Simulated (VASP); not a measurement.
Crystal: GaF.

```
Ga F
1.0
     0.00000    2.57696    2.57696
     2.57696    0.00000    2.57696
     2.57696    2.57696    0.00000
Ga F
1 1
Direct
  0.25000 0.25000 0.25000
  0.00000 0.00000 0.00000
```

The cell was built by a generator and needn't be a form met in nature.

```yaml
Program: VASP 6.6.1
Task: relaxation of cell and atoms
Functional: PBE
Potentials_or_basis: VASP PAW PBE potentials, release 64 (Ga_d, F)
Cutoff: 600 eV
k_mesh: 9 × 9 × 9
Occupations: gaussian, width 0.05 eV
Spin: no spin polarisation
```

At the start: pressure 14.4 GPa; volume 17.11 Å³/atom.

**Question.** How do energy, volume and symmetry change on relaxing?

**Answer.** Over 4 steps the energy falls by 205.4 meV/atom and the volume is 22.89 Å³/atom (+33.7 %); space group F-43m (No. 216, to 0.05 Å).

The path:
```tsv
step	energy change (eV)	largest force (eV/Å)	pressure (GPa)	volume (Å³)
1	0.0000	0.0000	14.44	34.23
2	-0.3870	0.0000	2.50	42.45
3	-0.4000	0.0000	-1.44	48.05
4	-0.4109	0.0000	-0.06	45.78
```

Final structure:
```yaml
crystal:
  lattice:
    - [0.00000, 2.83926, 2.83926]
    - [2.83926, 0.00000, 2.83926]
    - [2.83926, 2.83926, 0.00000]
  atoms:
    - { symbol: Ga, position: [0.25000, 0.25000, 0.25000] }
    - { symbol: F, position: [0.00000, 0.00000, 0.00000] }
```

Caveat: the volume moved by over 15 % at a fixed basis, so the end points are rough.

Timing: the PBE cell relaxation behind this (2 atoms in its input) took 69 s on one MPI rank of Intel Xeon Platinum 8375C (Ice Lake). Launch command: `mpirun -np 1 vasp_std > vasp.out`. The host was shared with other jobs, which can slow a run.
